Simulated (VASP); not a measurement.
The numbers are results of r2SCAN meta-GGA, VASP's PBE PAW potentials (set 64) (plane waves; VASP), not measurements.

Input for VASP

### INCAR
```
# general
SYSTEM =C
PREC   =Accurate
ENCUT  =600   # plane-wave cut-off (eV)
LREAL  =F   # projection in real space or not
LASPH  =T   # aspherical one-centre terms

# electronic loop
EDIFF  =1E-7   # SCF stop (eV)
NELM   =100   # most electronic steps
ALGO   =Normal   # blocked Davidson
LMIXTAU=T

# smearing
ISMEAR =0
SIGMA  =0.05

# functional
METAGGA=R2SCAN

# ions
ISIF   =2

# output
LWAVE  =F
LCHARG =F
```

**KPOINTS**
```
Automatic mesh
0
Gamma
10 10 4
0 0 0
```

**POSCAR**
```
C
1
    1.2285685830    -2.1279427150     0.0000000000
    1.2285685830     2.1279427150     0.0000000000
    0.0000000000     0.0000000000     6.9576267778
C
4
Direct
  0.0000000000   0.0000000000   0.2500000000
  0.0000000000   0.0000000000   0.7500000000
  0.3333330000   0.6666670000   0.2500000000
  0.6666670000   0.3333330000   0.7500000000
```

POTCAR, in this order: C (PBE.64 set). Program: vasp_std.

Question: Predict the energy per atom (σ→0).

Answer: 
```yaml
energy per atom (σ→0): -959.4 kJ/mol of atoms
```

File OSZICAR:
```
...
DAV:  23    -0.397725416672E+02    0.22346E-05   -0.53584E-06  1252   0.219E-02    0.702E-03
DAV:  24    -0.397725465226E+02   -0.48554E-05   -0.26262E-06  1132   0.167E-02    0.603E-03
DAV:  25    -0.397725488786E+02   -0.23560E-05   -0.19208E-06  1136   0.152E-02    0.673E-03
DAV:  26    -0.397725497758E+02   -0.89723E-06   -0.52283E-07  1100   0.869E-03    0.441E-03
DAV:  27    -0.397725493058E+02    0.47004E-06   -0.26682E-08   816   0.202E-03    0.130E-03
DAV:  28    -0.397725495467E+02   -0.24092E-06   -0.41249E-08   676   0.267E-03    0.900E-05
DAV:  29    -0.397725494486E+02    0.98122E-07   -0.73161E-09   672   0.125E-03
   1 F= -.39772549E+02 E0= -.39772549E+02  d E =-.544264E-16
```

The compound is C in the graphite structure. It was relaxed first.
